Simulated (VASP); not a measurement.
Data:

```yaml
crystal:
  lattice:
    - [2.09804, -3.63390, 0.00000]
    - [2.09804, 3.63390, 0.00000]
    - [0.00000, 0.00000, 6.81490]
  atoms:
    - { symbol: Cd, position: [0.66667, 0.33333, 0.50000] }
    - { symbol: Cd, position: [0.33333, 0.66667, 0.00000] }
    - { symbol: S, position: [0.66667, 0.33333, 0.87700] }
    - { symbol: S, position: [0.33333, 0.66667, 0.37700] }
```

These are PBE GGA, VASP's PBE PAW potentials (set 64) (plane waves; VASP 6.6.1) values and carry that method's errors. Run with 480 eV cut-off, 12×12×6 Γ-centred mesh, Gaussian smearing of 0.050 eV, potentials Cd S.

Each row applies one change to this cell, which was relaxed at other settings and keeps the small stress of the first row; at a fixed cut-off the stress holds a Pulay part, so it need not integrate to ΔE exactly. Stress is in GPa, positive when the cell is compressed; gaps are those on the k-mesh, and 0.00 means metallic.

| change | ΔE (meV/atom) | σxx | σyy | σzz | largest shear component, with its sign (GPa) | gap (eV) |
|---|---|---|---|---|---|---|
| none | 0.0 | 0.35 | 0.35 | 0.45 | 0.00 | 1.12 |
| uniaxial strain of +0.5 % along z with the ions relaxed | -0.2 | 0.16 | 0.16 | 0.02 | 0.00 | 1.10 |
| uniaxial strain of -0.5 % along z with the ions relaxed | 0.6 | 0.55 | 0.55 | 0.88 | 0.00 | 1.14 |
| uniaxial strain of +1.0 % along z with the ions relaxed | -0.1 | -0.03 | -0.03 | -0.41 | 0.00 | 1.08 |
| uniaxial strain of -1.0 % along z with the ions relaxed | 1.5 | 0.77 | 0.77 | 1.31 | 0.00 | 1.16 |
| uniaxial strain of +1.5 % along z with the ions relaxed | 0.3 | -0.21 | -0.21 | -0.83 | 0.00 | 1.06 |
| uniaxial strain of -1.5 % along z with the ions relaxed | 2.8 | 0.97 | 0.97 | 1.77 | 0.00 | 1.17 |
| uniaxial strain of +2.0 % along z with the ions relaxed | 1.1 | -0.38 | -0.38 | -1.25 | 0.00 | 1.04 |
| uniaxial strain of -2.0 % along z with the ions relaxed | 4.5 | 1.20 | 1.20 | 2.21 | 0.00 | 1.18 |
| uniaxial strain of +2.5 % along z with the ions relaxed | 2.3 | -0.53 | -0.53 | -1.69 | 0.00 | 1.02 |
| uniaxial strain of -2.5 % along z with the ions relaxed | 6.5 | 1.43 | 1.43 | 2.65 | 0.00 | 1.18 |
| uniaxial strain of +3.0 % along z with the ions relaxed | 3.8 | -0.69 | -0.69 | -2.10 | 0.00 | 1.00 |
| uniaxial strain of -3.0 % along z with the ions relaxed | 8.9 | 1.67 | 1.67 | 3.09 | 0.00 | 1.19 |

Failed runs are left out, and for metals the shear rows, which the mesh's noise covers.

The compound is CdS in the wurtzite structure.
